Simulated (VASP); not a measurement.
A 63-atom supercell of InP (zinc blende) holds P vacancy in charge state +1. It is relaxed twice, with the total moment held at 0 and at 2 μB. Level of theory: PBE GGA, VASP's PBE PAW potentials (set 64) (plane waves; VASP). Settings: PREC = Normal, LREAL = Auto, ISYM = 0, NELECT = 250.0, EDIFF = 1E-5, 400 eV cut-off, 1×1×1 Γ-centred mesh, Gaussian smearing of 0.050 eV, potentials In P.

The cell is charged, with a uniform compensating background. The supercell is sampled at Γ alone, which is coarse: total energies, pressure and levels can be off, energies of defects by several tenths of an eV.

### Question
Which spin state lies lower, and by how much?

### Answer
The state with 0 μB, run without spin polarisation, lies lower, by 0.74 eV. In the 2 μB state, smearing leaves nearly degenerate levels partly filled. A distorted structure with whole occupations could lie lower than this one and narrow the difference.

The cell is a supercell with a defect, built from InP (zinc blende).
